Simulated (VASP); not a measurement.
These are vdW-DF-cx, VASP's PBE PAW potentials (set 64) (plane waves; VASP) values and carry that method's errors.

The input files of a VASP run:

KPOINTS:
```
Automatic mesh
0
Gamma
9 9 9
0 0 0
```

INCAR:
```
AGGAC=0.0
ALGO=Normal
NSW=60   ! most ionic steps
EDIFFG=-0.01
PREC=Accurate
LASPH=T   ! aspherical one-centre terms
LCHARG=F
GGA=CX
ISMEAR=1   ! Methfessel-Paxton
IBRION=2   ! conjugate gradients
LWAVE=F
ENCUT=520
ISIF=3   ! ions, shape and volume
SIGMA=0.1   ! width (eV)
SYSTEM=HgSe
EDIFF=1E-6
NELM=100   ! most electronic steps
LREAL=F
LUSE_VDW=T
LMAXMIX=6
```

### POSCAR
```
HgSe
1
   -0.0000000000     3.0874225898     3.0874225898
    3.0874225898     0.0000000000     3.0874225898
    3.0874225898     3.0874225898     0.0000000000
Hg Se
1 1
Direct
  0.0000000000   0.0000000000   0.0000000000
  0.2500000000   0.2500000000   0.2500000000
```

POTCAR, in this order: Hg Se (PBE.64 set). Program: vasp_std.

Unless said otherwise, spin-orbit coupling is left out, though it shifts the bands of the heavy elements here.

What does the run give for the energy per atom (σ→0), band gap (on the k-mesh)?

```
Property                                                    Result
------------------------  ----------------------------------------
energy per atom (σ→0)                                0.079 eV/atom
band gap (on the k-mesh)  none (metal, semimetal or under 0.01 eV)
```

OSZICAR:
```
...
DAV:   7     0.156313958943E+00    0.90913E-02   -0.12212E-01   985   0.293E+00    0.265E+00
DAV:   8     0.157512496309E+00    0.11985E-02   -0.15143E-02   945   0.179E+00    0.202E-01
DAV:   9     0.157703277871E+00    0.19078E-03   -0.21460E-03  1060   0.731E-01    0.750E-02
DAV:  10     0.157704968795E+00    0.16909E-05   -0.18863E-04   955   0.200E-01    0.309E-02
DAV:  11     0.157689650645E+00   -0.15318E-04   -0.59867E-05   935   0.928E-02    0.200E-02
DAV:  12     0.157691890287E+00    0.22396E-05   -0.11023E-05   975   0.509E-02    0.579E-03
DAV:  13     0.157691781024E+00   -0.10926E-06   -0.96776E-07   553   0.721E-03
   1 F= 0.15769178E+00 E0= 0.15759585E+00  d E =0.157692E+00
```

The compound is HgSe in the zinc blende structure. It was relaxed first. The start is the result of an earlier pass.
